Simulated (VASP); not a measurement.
All values below come from PBEsol GGA, VASP's PBE PAW potentials (set 64) (plane waves; VASP).

A VASP calculation is set up with these files.

**KPOINTS**
```
Automatic mesh
0
Gamma
10 10 10
0 0 0
```

### INCAR
```
SYSTEM = Ta
PREC = Accurate; ENCUT = 400; LREAL = F
LASPH = T
EDIFF = 1E-6; NELM = 100; ALGO = Normal
LMAXMIX = 6
ISMEAR = 1; SIGMA = 0.1
GGA = PS
IBRION = 2; NSW = 60; ISIF = 3
EDIFFG = -0.01
LWAVE = F; LCHARG = F
```

### POSCAR
```
Ta
1
    0.0000000000     3.0037082306     3.0037082306
    3.0037082306    -0.0000000000     3.0037082306
    3.0037082306     3.0037082306    -0.0000000000
Ta
2
Direct
  0.7500000000   0.7500000000   0.7500000000
  0.5000000000   0.5000000000   0.5000000000
```

POTCAR, in this order: Ta_pv (PBE.64 set). Program: vasp_std.

Unless said otherwise, spin-orbit coupling is left out, though it shifts the bands of the heavy elements here.

Task: What does the run give for the energy per atom (σ→0), band gap (on the k-mesh)?

Result: 
| Item | Result |
|---|---|
| energy per atom (σ→0) | -9.521 eV/atom |
| band gap (on the k-mesh) | none (metal, semimetal or under 0.01 eV) |

OSZICAR:
```
...
DAV:   5    -0.193879193296E+02   -0.13511E-02   -0.13509E-02  1943   0.655E-01    0.134E+01
DAV:   6    -0.191184932928E+02    0.26943E+00   -0.45455E-01  1697   0.551E+00    0.704E+00
DAV:   7    -0.190464632374E+02    0.72030E-01   -0.19323E-01  1753   0.403E+00    0.103E+00
DAV:   8    -0.190416507918E+02    0.48124E-02   -0.16245E-02  1515   0.872E-01    0.956E-02
DAV:   9    -0.190417073561E+02   -0.56564E-04   -0.30272E-04  1851   0.130E-01    0.431E-02
DAV:  10    -0.190417136724E+02   -0.63162E-05   -0.13479E-05  1609   0.359E-02    0.357E-03
DAV:  11    -0.190417136689E+02    0.34493E-08   -0.12548E-06  1106   0.722E-03
   1 F= -.19041714E+02 E0= -.19042042E+02  d E =-.190417E+02
```

The structure was generated: Ta was put into the diamond type (Fd-3m), which need not be its known phase. It was relaxed first, which changed the volume by +6 %. The start is the result of an earlier pass.
